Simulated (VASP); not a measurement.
Computed with PBE GGA, VASP's PBE PAW potentials (set 64) (plane waves; VASP).

A VASP calculation is set up with these files.

**KPOINTS**
```
k-points along high-symmetry lines
15
Line-mode
Reciprocal
  0.000000   0.000000   0.000000 ! GAMMA
  0.000000   0.500000   0.000000 ! X

  0.000000   0.500000   0.000000 ! X
  0.500000   0.500000   0.000000 ! M

  0.500000   0.500000   0.000000 ! M
  0.000000   0.000000   0.000000 ! GAMMA

  0.000000   0.000000   0.000000 ! GAMMA
  0.500000   0.500000   0.500000 ! R

  0.500000   0.500000   0.500000 ! R
  0.000000   0.500000   0.000000 ! X

  0.500000   0.500000   0.500000 ! R
  0.500000   0.500000   0.000000 ! M
```

### POSCAR
```
TlCl
1
    3.8932625248     0.0000000000    -0.0000000000
    0.0000000000     3.8932625248     0.0000000000
   -0.0000000000    -0.0000000000     3.8932625248
Tl Cl
1 1
Direct
  0.0000000000   0.0000000000   0.0000000000
  0.5000000000   0.5000000000   0.5000000000
```

### INCAR
```
! general
SYSTEM =TlCl
PREC   =Accurate
ENCUT  =400
LREAL  =.False.
LASPH  =.True.
ICHARG =11

! electronic loop
EDIFF  =1E-7
NELM   =100
ALGO   =Normal
LMAXMIX=4

! smearing
ISMEAR =0
SIGMA  =0.05

! functional
GGA    =PE

! output
LWAVE  =.False.
LCHARG =.False.
LORBIT =11
```

POTCAR, in this order: Tl_d Cl (PBE.64 set). Program: vasp_std. Read from the step before: CHGCAR.

Output of the run:

OUTCAR:
```
 ion  position               nearest neighbor table
   1  0.000  0.000  0.000-   2 3.37   2 3.37   2 3.37   2 3.37   2 3.37   2 3.37   2 3.37   2 3.37
  LATTYP: Found a simple cubic cell.
 ALAT       =     3.8932625248
 Subroutine PRICEL returns:
 Original cell was already a primitive cell.
 Subroutine GETGRP returns: Found 48 space group operations
The static configuration has the point symmetry O_h .
The dynamic configuration has the point symmetry O_h .
 Subroutine INISYM returns: Found 48 space group operations
   k-points           NKPTS =     90   k-points in BZ     NKDIM =     90   number of bands    NBANDS=     14
   number of dos      NEDOS =    301   number of ions     NIONS =      2
   total plane-waves  NPLWV =  21952
   dimension x,y,z NGX =    28 NGY =   28 NGZ =   28
   dimension x,y,z NGXF=    56 NGYF=   56 NGZF=   56
   ions per type =               1   1
   PREC   = accura    normal or accurate (medium, high low for compatibility)
   ISTART =      0    job   : 0-new  1-cont  2-samecut
   ICHARG =     11    charge: 1-file 2-atom 10-const
   ISPIN  =      1    spin polarized calculation?
   LNONCOLLINEAR =      F non collinear calculations
   LSORBIT =      F    spin-orbit coupling
   INIWAV =      1    electr: 0-lowe 1-rand  2-diag
   ENCUT  =  400.0 eV  29.40 Ry    5.42 a.u.   6.35  6.35  6.35*2*pi/ulx,y,z
   NELM   =    100;   NELMIN=  2; NELMDL= -5     # of ELM steps
   EDIFF  = 0.1E-06   stopping-criterion for ELM
   LREAL  =      F    real-space projection
   NLSPLINE    = F    spline interpolate recip. space projectors
   LMAXMIX     =    4 max onsite mixed and CHGCAR
   VOSKOWN=      0    Vosko Wilk Nusair interpolation
   EDIFFG = 0.1E-05   stopping-criterion for IOM
   NSW    =      0    number of steps for IOM
   NBLOCK =      1;   KBLOCK =      1    inner block; outer block
   IBRION =     -1    ionic relax: 0-MD 1-quasi-New 2-CG
   NFREE  =      0    steps in history (QN), initial steepest desc. (CG)
   ISIF   =      2    stress and relaxation
   ISYM   =      2    0-nonsym 1-usesym 2-fastsym
   TEIN   =    0.0    initial temperature
   TEBEG  =    0.0;   TEEND  =   0.0 temperature during run
   SMASS  =  -3.00    Nose mass-parameter (am)
   PSTRESS=    0.0 pullay stress
   NELECT =      20.0000    total number of electrons
   EFERMI =   0.00;   METHOD = LEGACY
   ISMEAR =     0;   SIGMA  =   0.05  broadening in eV -4-tet -1-fermi 0-gaus
   IALGO  =     38    algorithm
   LDIAG  =      T    sub-space diagonalisation (order eigenvalues)
   IMIX   =      4    mixing-type and parameters
     AMIX     =   0.40;   BMIX     =  1.00
     AMIX_MAG =   1.60;   BMIX_MAG =  1.00
     AMIN     =   0.10
   GGA     = PE    functional components
   VOSKOWN =     0    Vosko Wilk Nusair interpolation
   LHFCALC =     F    Hartree Fock is set to
   LHFONE  =     F    Hartree Fock one center treatment
   AEXX    =    0.0000 exact exchange contribution
   IVDW    =     0    specifies the selected vdW correction
   LEPSILON=     F    determine dielectric tensor
   LRPA    =     F    only Hartree local field effects (RPA)
  energy-cutoff  :      400.00
  volume of cell :       59.01
      direct lattice vectors                 reciprocal lattice vectors
     3.893262525  0.000000000  0.000000000     0.256853987  0.000000000  0.000000000
     0.000000000  3.893262525  0.000000000     0.000000000  0.256853987  0.000000000
     0.000000000  0.000000000  3.893262525     0.000000000  0.000000000  0.256853987
 k-point     1 :   0.0000 0.0000 0.0000  plane waves:    1045
 k-point     2 :   0.0000 0.0357 0.0000  plane waves:    1041
 k-point     3 :   0.0000 0.0714 0.0000  plane waves:    1053
 k-point     4 :   0.0000 0.1071 0.0000  plane waves:    1061
 k-point     5 :   0.0000 0.1429 0.0000  plane waves:    1065
 k-point     6 :   0.0000 0.1786 0.0000  plane waves:    1073
 k-point     7 :   0.0000 0.2143 0.0000  plane waves:    1077
 k-point     8 :   0.0000 0.2500 0.0000  plane waves:    1077
 k-point     9 :   0.0000 0.2857 0.0000  plane waves:    1077
 k-point    10 :   0.0000 0.3214 0.0000  plane waves:    1081
 k-point    11 :   0.0000 0.3571 0.0000  plane waves:    1080
...
```

OSZICAR:
```
       N       E                     dE             d eps       ncg     rms          rms(c)
DAV:   1     0.817314206351E+02    0.81731E+02   -0.88559E+03  2632   0.100E+03
DAV:   2    -0.263529335147E+01   -0.84367E+02   -0.81435E+02  3192   0.224E+02
DAV:   3    -0.582982015259E+01   -0.31945E+01   -0.31907E+01  2772   0.398E+01
DAV:   4    -0.585326413424E+01   -0.23444E-01   -0.23442E-01  3072   0.412E+00
DAV:   5    -0.585355391034E+01   -0.28978E-03   -0.28978E-03  2886   0.445E-01
DAV:   6    -0.585355963483E+01   -0.57245E-05   -0.57245E-05  3096   0.616E-02
DAV:   7    -0.585355977430E+01   -0.13947E-06   -0.13946E-06  2946   0.912E-03
DAV:   8    -0.585355977752E+01   -0.32262E-08   -0.32455E-08  2184   0.149E-03
   1 F= -.58535598E+01 E0= -.58535598E+01  d E =-.307957E-12
```

**OUTCAR**
```
 val. band max:        2.2138934035   @ k =   0.0000   0.5000   0.0000

 cond. band min:       4.4058305170   @ k =   0.0000   0.5000   0.0000



 k-point     1 :       0.0000    0.0000    0.0000
  band No.  band energies     occupation
      1     -11.2906      2.00000
      2      -7.6346      2.00000
      3      -7.6346      2.00000
      4      -7.4197      2.00000
      5      -7.4197      2.00000
      6      -7.4197      2.00000
      7      -2.2350      2.00000
      8       0.8967      2.00000
      9       0.8967      2.00000
     10       0.8967      2.00000
     11       9.8631      0.00000
     12       9.8631      0.00000
     13       9.8631      0.00000
     14      10.1661      0.00000

 k-point     2 :       0.0000    0.0357    0.0000
  band No.  band energies     occupation
      1     -11.2881      2.00000
      2      -7.6345      2.00000
      3      -7.6326      2.00000
      4      -7.4205      2.00000
      5      -7.4205      2.00000
      6      -7.4196      2.00000
      7      -2.2447      2.00000
      8       0.9012      2.00000
      9       0.9012      2.00000
     10       0.9049      2.00000
     11       9.5734      0.00000
     12       9.8497      0.00000
     13       9.8497      0.00000
     14      10.1742      0.00000

 k-point     3 :       0.0000    0.0714    0.0000
  band No.  band energies     occupation
      1     -11.2805      2.00000
      2      -7.6340      2.00000
      3      -7.6269      2.00000
      4      -7.4231      2.00000
      5      -7.4231      2.00000
      6      -7.4194      2.00000
      7      -2.2729      2.00000
      8       0.9147      2.00000
      9       0.9147      2.00000
     10       0.9296      2.00000
     11       9.1328      0.00000
     12       9.8100      0.00000
     13       9.8100      0.00000
     14      10.1984      0.00000

 k-point     4 :       0.0000    0.1071    0.0000
  band No.  band energies     occupation
      1     -11.2683      2.00000
...
```

The density is held fixed in this step, so its total energy and stress have no physical meaning. Unless said otherwise, spin-orbit coupling is left out, though it shifts the bands of the heavy elements here.

The compound is TlCl in the CsCl type structure. It was relaxed first.
